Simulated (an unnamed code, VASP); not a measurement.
## Sn7H9 (Sn wire along [111], 14 atoms a period, H-terminated) in two plane-wave programs

One calculation is typed for both programs; each brings its own data sets. How far apart do they land? The cell is taken from a series of runs on this material, whose earlier steps may have relaxed, scaled, displaced or heated it; both programs get it as it stands.

Method: plane waves, with VASP 6.6.1 beside it; PBE, in the unnamed code.

### Step 1. Starting point

The cell holds 32 atoms: 14 Sn and 18 H. Its edges and angles: a = 14.360 Å, b = 15.530 Å, c = 11.512 Å, α = 90.0°, β = 90.0°, γ = 90.0°. Vacuum lies along a and b. The structure's axis is c.

### Step 2. VASP: single point, PBE

With cell and atoms fixed, the geometry can't cause a difference; cores, projectors, grids and the points listed under the comparison can.

Lines of VASP's logs that name or quote its potential files are left out.

The input, INCAR:

```
SYSTEM = Sn7H9
PREC = Accurate
ENCUT = 400
EDIFF = 1E-06
NELM = 120
ISMEAR = -1
SIGMA = 0.05
LREAL = Auto
ALGO = Normal
GGA = PE
NBANDS = 132
LORBIT = 11
LWAVE = .FALSE.
LCHARG = .FALSE.
ISIF = 2
LASPH = .TRUE.
GGA_COMPAT = .FALSE.
EFERMI = MIDGAP
KPAR = 4
```

The input, POSCAR:

```
Sn7H9
1.0
   14.3600000000      0.0000000000      0.0000000000
    0.0000000000     15.5300000000      0.0000000000
    0.0000000000      0.0000000000     11.5116834362
Sn H
14 18
Direct
    0.5000000000      0.4999763400      0.0009864340
    0.5000000000      0.4999936480      0.2490135660
    0.3401504130      0.4146418200      0.3359726750
    0.5000000000      0.6706856505      0.3359482380
    0.6598495870      0.4146418200      0.3359726750
    0.3400640960      0.4145820170      0.5820580200
    0.5000000000      0.6708231890      0.5820327870
    0.6599359040      0.4145820170      0.5820580200
    0.3400640960      0.5853879710      0.6679419800
    0.5000000000      0.3291467990      0.6679672130
    0.6599359040      0.5853879710      0.6679419800
    0.3401504130      0.5853281680      0.9140273250
    0.5000000000      0.3292843375      0.9140517620
    0.6598495870      0.5853281680      0.9140273250
    0.2405454310      0.4647765475      0.2846210880
    0.3373236710      0.3098154110      0.2845988760
    0.4032319060      0.7253593585      0.2845780200
    0.5967680940      0.7253593585      0.2845780200
    0.6626763290      0.3098154110      0.2845988760
    0.7594545690      0.4647765475      0.2846210880
    0.2411789240      0.6381361850      0.6175705850
    0.5000000000      0.2235909965      0.6175693780
    0.7588210760      0.6381361850      0.6175705850
    0.2411789240      0.3618338030      0.6324294150
    0.5000000000      0.7763789915      0.6324306220
    0.7588210760      0.3618338030      0.6324294150
    0.2405454310      0.5351934405      0.9653789120
    0.3373236710      0.6901545770      0.9654011240
    0.4032319060      0.2746106295      0.9654219800
    0.5967680940      0.2746106295      0.9654219800
    0.6626763290      0.6901545770      0.9654011240
    0.7594545690      0.5351934405      0.9653789120
```

The input, KPOINTS:

```
Automatic mesh
0
Gamma
1 1 7
0 0 0
```

PAW data sets: Sn_d and H (PBE family, release 64).

The run is started by

```sh
> mpirun -np 4 vasp_std
```

Numbers of over 12 decimals in the logs are rounded to 6 here.

Output:

```text
[banner, memory and clock lines left out]
running    4 mpi-ranks, on    1 nodes
[...]
LDA part: xc-table for (Slater+PW92), standard interpolation
 POSCAR, INCAR and KPOINTS ok, starting setup
[...]
entering main loop
       N       E                     dE             d eps       ncg     rms          rms(c)
DAV:   1     0.149255149074E+04    0.14926E+04   -0.86010E+04  1376   0.111E+03
DAV:   2     0.350055648854E+02   -0.14575E+04   -0.14391E+04  1224   0.300E+02
DAV:   3    -0.106688376305E+03   -0.14169E+03   -0.14116E+03  1216   0.124E+02
DAV:   4    -0.112385623166E+03   -0.56972E+01   -0.56858E+01  1232   0.280E+01
[...]
DAV:  22    -0.107209099838E+03   -0.10032E-04   -0.61816E-07   848   0.210E-03    0.411E-04
DAV:  23    -0.107209103005E+03   -0.31670E-05   -0.27079E-07   760   0.147E-03    0.252E-04
DAV:  24    -0.107209103632E+03   -0.62676E-06   -0.90593E-08   776   0.119E-03
   1 F= -.10720910E+03 E0= -.10720910E+03  d E =-.211304E-09
```

Hardware: 4 MPI ranks of AMD EPYC 9R45 (Zen 5), shared host.

Parts of OUTCAR (step 2):

```text
  Total       -1.3778264     -1.4303984     -1.2714947      0.0000000     -0.0021988      0.0000000
  in kB       -0.8598849     -0.8926945     -0.7935246      0.0000000     -0.0013722      0.0000000
  external PRESSURE =      -0.8487014 kB  Pullay stress =       0.0000000 kB

 POSITION                                       TOTAL-FORCE (eV/Angst)
 -----------------------------------------------------------------------------------
      7.18000      7.76463      0.01136        -0.000000      0.000307     -0.002607
      7.18000      7.76490      2.86657        -0.000000     -0.000307      0.002607
      4.88456      6.43939      3.86761        -0.013876     -0.007654     -0.008857
      7.18000     10.41575      3.86733        -0.000000      0.016509     -0.009315
      9.47544      6.43939      3.86761         0.013876     -0.007654     -0.008857
      4.88332      6.43846      6.70047        -0.009779     -0.005183      0.003493
      7.18000     10.41788      6.70018        -0.000000      0.011245      0.004863
      9.47668      6.43846      6.70047         0.009779     -0.005183      0.003493
      4.88332      9.09108      7.68914        -0.009779      0.005183     -0.003493
      7.18000      5.11165      7.68943        -0.000000     -0.011245     -0.004863
      9.47668      9.09108      7.68914         0.009779      0.005183     -0.003493
      4.88456      9.09015     10.52199        -0.013876      0.007654      0.008857
      7.18000      5.11379     10.52227        -0.000000     -0.016509      0.009315
      9.47544      9.09015     10.52199         0.013876      0.007654      0.008857
[...]
-----------------------------------------------------------------------------------
    total drift:                                0.000000     -0.000004     -0.000000

  FREE ENERGIE OF THE ION-ELECTRON SYSTEM (eV)
  ---------------------------------------------------
  free  energy   TOTEN  =      -107.2091036316 eV

  energy  without entropy=     -107.2091036314  energy(sigma->0) =     -107.20910363

[... 3 further parts left out ...]
[key lines of the parts left out:]
E-fermi :  -2.3347
```

### Step 3. The unnamed code: single point, PBE

The unnamed code runs on its PAW soft_1 files.

The same cell, functional, mesh and smearing now go to the unnamed code, which takes its cutoff from its data sets.

The input, input.yaml:

```yaml
crystal:
  lattice:
    - [14.36, 0.0, 0.0]
    - [0.0, 15.53, 0.0]
    - [0.0, 0.0, 11.5116834362]
  atoms:
    - { symbol: Sn, position: [0.5, 0.49997634, 0.000986434] }
    - { symbol: Sn, position: [0.5, 0.499993648, 0.249013566] }
    - { symbol: H, position: [0.240545431, 0.464776547, 0.284621088] }
    - { symbol: H, position: [0.337323671, 0.309815411, 0.284598876] }
    - { symbol: H, position: [0.403231906, 0.725359358, 0.28457802] }
    - { symbol: H, position: [0.596768094, 0.725359358, 0.28457802] }
    - { symbol: H, position: [0.662676329, 0.309815411, 0.284598876] }
    - { symbol: H, position: [0.759454569, 0.464776547, 0.284621088] }
    - { symbol: Sn, position: [0.340150413, 0.41464182, 0.335972675] }
    - { symbol: Sn, position: [0.5, 0.67068565, 0.335948238] }
    - { symbol: Sn, position: [0.659849587, 0.41464182, 0.335972675] }
    - { symbol: Sn, position: [0.340064096, 0.414582017, 0.58205802] }
    - { symbol: Sn, position: [0.5, 0.670823189, 0.582032787] }
    - { symbol: Sn, position: [0.659935904, 0.414582017, 0.58205802] }
    - { symbol: H, position: [0.241178924, 0.638136185, 0.617570585] }
    - { symbol: H, position: [0.5, 0.223590996, 0.617569378] }
    - { symbol: H, position: [0.758821076, 0.638136185, 0.617570585] }
    - { symbol: H, position: [0.241178924, 0.361833803, 0.632429415] }
    - { symbol: H, position: [0.5, 0.776378991, 0.632430622] }
    - { symbol: H, position: [0.758821076, 0.361833803, 0.632429415] }
    - { symbol: Sn, position: [0.340064096, 0.585387971, 0.66794198] }
    - { symbol: Sn, position: [0.5, 0.329146799, 0.667967213] }
    - { symbol: Sn, position: [0.659935904, 0.585387971, 0.66794198] }
    - { symbol: Sn, position: [0.340150413, 0.585328168, 0.914027325] }
    - { symbol: Sn, position: [0.5, 0.329284337, 0.914051762] }
    - { symbol: Sn, position: [0.659849587, 0.585328168, 0.914027325] }
    - { symbol: H, position: [0.240545431, 0.53519344, 0.965378912] }
    - { symbol: H, position: [0.337323671, 0.690154577, 0.965401124] }
    - { symbol: H, position: [0.403231906, 0.274610629, 0.96542198] }
    - { symbol: H, position: [0.596768094, 0.274610629, 0.96542198] }
    - { symbol: H, position: [0.662676329, 0.690154577, 0.965401124] }
    - { symbol: H, position: [0.759454569, 0.53519344, 0.965378912] }
kpoints:
  mp_grid: { grid: [1, 1, 7] }
  band_path: { path: ["Γ", Z], npoints: 90 }
scf:
  occupations: { method: fermi_dirac, width: 0.05 }
hamiltonian:
  xc: pbe
  pseudopotentials: { kind: paw, paw: { folder: soft_1 } }
output:
  dos: { e_range: [-5, 4] }
  write_potential: true
  write_density: true
  volumetric_format: npy
```

The run is started by

```sh
> dft run input.yaml --threads 4 --pin off --max-ram 16384MiB --backend cpu --events-out ev --progress --plain --runs-dir out
```

Output:

```text
Engine: dft, aarch64-unknown-linux-gnu
Pseudopotentials: kind: paw
Pseudopotential: Sn, paw, valence charge 14, recommended cutoff 420 eV (normal), soft_1/Sn.paw
Pseudopotential: H, paw, valence charge 1, recommended cutoff 420 eV (normal), soft_1/H.paw
Functional definition: PBE
  parameter kappa = 0.804
  parameter beta = 0.066725
  exchange = pbe_x(kappa = kappa, mu = beta*pi^2/3)
  correlation = pbe_c(beta = beta)
Crystal: 32 atoms, lattice volume = 2567.230 Å³
Basis set: ecut = 420 eV, 50203 PW (Γ)
Bands: 139, of which v1, the nominal top of the filled ones, is band 107 counted from 1 (106 counted from 0)
Symmetry: 4 space group operations
Space group: P2/m (ITA 10), of the structure as read, at distance tolerance 1.4e-4 Å
k-points: 4 of 7
Non-local potential: Sn, projectors of the file, l = 0: 2, l = 1: 2, l = 2: 2, l = 3: 1
Non-local potential: H, projectors of the file, l = 0: 2, l = 1: 1
PAW form: soft (Blöchl's): semilocal exchange-correlation on the pseudo side does not see the compensation charge
PAW one-centre angular grid: Sn, 590 points (default); XC on 64 Gauss nodes
PAW one-centre angular grid: H, 110 points (default); XC on 64 Gauss nodes
Initial density: superposition of atomic densities (neutral atoms: chi_scale 0, normalization atom)
Initial wavefunctions: pseudopotential atomic-orbital guess
Functional: x = pbe(κ = 0.804, μ = 0.219515), c = pbe(β = 0.066725)
SCF iter   1: F=—  HF=-84623.289845 eV  |F-HF|=—  |Δ(HF+E_count)|=         —  Δρ=2.54e-2  dr2=1.68e1  ethr=3.10e-3  ⟨swp⟩=7.8  Hψ=2503  notcnv=0  defer=22
preconditioner: auto → Resta (q_TF=auto, 1.803 Å⁻¹)  ε∞=1.6  [insulator: Δε(μ)=2.140 eV  Ē_g=8.347 eV  σ=0.050 eV  W_gap=1.00  n_scr=254 (ndim 8)  ℏωp=6.3 eV  f_vac=0.651  D(μ)=0.00/eV (n_scr^D=0)  ε∞_Penn≈1.6  vacuum switching on, ρ_ref=5.1e-3 e/Å³]
SCF iter   2: F=—  HF=-84618.912868 eV  |F-HF|=—  |Δ(HF+E_count)|=    4.38e0  Δρ=8.95e-3  dr2=2.74e0  ethr=3.10e-3  ⟨swp⟩=4.0  Hψ=834  notcnv=0  defer=99
SCF iter   3: F=—  HF=-84618.301452 eV  |F-HF|=—  |Δ(HF+E_count)|=   6.11e-1  Δρ=2.98e-3  dr2=5.61e-1  ethr=1.28e-3  ⟨swp⟩=3.8  Hψ=764  notcnv=0  defer=100
SCF iter   4: F=—  HF=-84618.191757 eV  |F-HF|=—  |Δ(HF+E_count)|=   1.10e-1  Δρ=8.48e-4  dr2=1.75e-2  ethr=2.62e-4  ⟨swp⟩=3.8  Hψ=695  notcnv=0  defer=100
SCF iter   5: F=—  HF=-84618.197559 eV  |F-HF|=—  |Δ(HF+E_count)|=   5.80e-3  Δρ=2.75e-4  dr2=1.54e-3  ethr=8.16e-6  ⟨swp⟩=2.0  Hψ=604  notcnv=0  defer=100
SCF iter   6: F=—  HF=-84618.198693 eV  |F-HF|=—  |Δ(HF+E_count)|=   1.13e-3  Δρ=8.34e-5  dr2=4.55e-4  ethr=7.20e-7  ⟨swp⟩=2.0  Hψ=884  notcnv=0  defer=100
SCF iter   7: F=—  HF=-84618.198702 eV  |F-HF|=—  |Δ(HF+E_count)|=   9.65e-6  Δρ=2.42e-5  dr2=6.44e-5  ethr=2.12e-7  ⟨swp⟩=2.0  Hψ=874  notcnv=0  defer=100
SCF iter   8: F=—  HF=-84618.198860 eV  |F-HF|=—  |Δ(HF+E_count)|=   1.58e-4  Δρ=8.55e-6  dr2=2.11e-6  ethr=3.01e-8  ⟨swp⟩=2.0  Hψ=652  notcnv=0  defer=100
SCF iter   9: F=—  HF=-84618.198863 eV  |F-HF|=—  |Δ(HF+E_count)|=   3.36e-6  Δρ=2.75e-6  dr2=2.52e-7  ethr=9.84e-10  ⟨swp⟩=2.0  Hψ=874  notcnv=0  defer=100
SCF iter  10: F=-84618.198864 eV  HF=-84618.198864 eV  |F-HF|=2.70e-8  |Δ(HF+E_count)|=   4.76e-7  Δρ=6.85e-7  dr2=1.65e-8  ethr=4.67e-11  ⟨swp⟩=17.2  Hψ=3148  notcnv=0
SCF 1 converged in 10 iterations: F = -84618.198864 eV  dr2 = 1.65e-8
  greatest PAW one-centre occupation: 0.990 electrons in one spin orbital (limit 2), on the Sn atom at site 24 (counted from 0), in its partial waves of l = 2
NSCF: frozen V_eff on 91 k-points
WARN: pass on a band path, mesh or list of k-points: the 91 k-points are solved 48 at a time at the most, because the 14.40 GiB of host memory that the pass is priced against does not hold them all with the solver's workspace as planned. The pass can take longer, above all where fewer k-points are solved at a time than the run has threads. As a rule a larger memory budget leaves room for more at once. The budget is what a run with no `--max-ram-frac` typed is planned for, 0.8 of the host's memory or its container's limit. More memory there lifts it, and so does a share over 0.88 that is typed (of such a share the budget is ten elevenths): [rest of the remark cut]
WARN: The output density's exchange-correlation potential varies sharply where the density is thin. Do not read a vacuum level from v_tot or v_xc, or from such a field of the output density. On a cell that repeats whose density bears no net charge and no dipole along the vacuum's axis use v_es (v_loc + v_h of the components); under efield.dipole_correction with no amplitude use v_es + v_field, which holds any externa [...]
SCF converged after 10 iterations
Free energy (F): -84618.198864 eV
Harris-Foulkes:  -84618.198864 eV  (|F-HF|=2.70e-8)
Internal energy: -84618.198864 eV  (E = F + TS)
E sigma→0 (E₀):  -84618.198864 eV
Fermi energy:    -1.917292 eV
--- Per-component energies (eV) ---
  E_band       = -3761.932234
  E_kinetic    = 2577.019389
  E_local      = -69370.044350  (includes V_loc(G=0)·N_el)
  E_nonlocal   = 2039.079119
  E_hartree    = 33432.679227
  E_xc         = -1902.588948
  E_vxc        = -1304.801204  (∫ρ·V_xc dr)
  E_paw        = -61198.023769  (= ΣΔE_a)
  E_vpaw       = -4568.537058  (= ΣTr[D̂ρ^β])
  E_aug_tail   = -0.011795  (compensation charges beyond the density's cutoff)
  E_ewald      = 9803.692263
  E_smearing   = -0.000000  (= −TS)
  E_closure    = -0.000000  (closes the sum)
  Σ components = -84618.198864   (vs F -84618.198864, Δ=0.00e0)
--- Band table (eV) ---
  k-point 0: bands = [... 103 lower, -3.7808, -3.7250, -3.7243, -3.0334, -0.7678, -0.0456, -0.0384, -0.0307, ... 28 higher]
  k-point 1: bands = [... 103 lower, -3.7787, -3.6560, -3.6554, -3.1096, -0.7475, -0.2093, -0.2051, 0.0680, ... 28 higher]
  k-point 2: bands = [... 103 lower, -3.7739, -3.5706, -3.5701, -3.3206, -0.6871, -0.3198, -0.3158, -0.0716, ... 28 higher]
  k-point 3: bands = [... 103 lower, -3.7701, -3.6227, -3.5226, -3.5221, -0.6072, -0.3696, -0.3658, -0.2294, ... 28 higher]
```

Elapsed: 5.5 min, on 4 threads of Arm Neoverse V2, shared host; peak memory 11 GiB.

### Step 4. Differences

Known differences besides the potentials themselves: the cutoff is 420 eV in the unnamed code and 400 eV in VASP (PREC = Accurate, projectors in real space). Total energies have different zeros and are not compared.

Both answers:

```csv
quantity,unnamed code,VASP,difference
gap on the k mesh (eV),2.266,2.266,-0.001
```

A gap on the mesh is an upper bound, since the band edges may lie between its points.

### Step 5. Summary of results

```yaml
difference_in_gap_on_the_k_mesh_single_point_pbe: -5.3e-4 eV
```

What this shows: The difference in gap on the k mesh is -5.3e-4 eV (single point, PBE), within the 0.08 eV picked in this series as the mark of a large difference. Such differences can come from data sets, numerical settings and the points named under the comparisons, not from the functional's error against experiment.

[Lines on the potential files, build, host, timing and source positions are cut from VASP's logs without a mark.]

[Logs are printed without paths, hosts, clocks, repeated set-up lines and the standing remarks that a program may print on its own settings, such as how far it seeks lower states.]

[Hosts, paths, dates, database ids (printed as entryN), source tags and the programs' standing remarks are cut or masked in the printed files.]

[VASP runs that did not converge can be left out without a line of their own.]
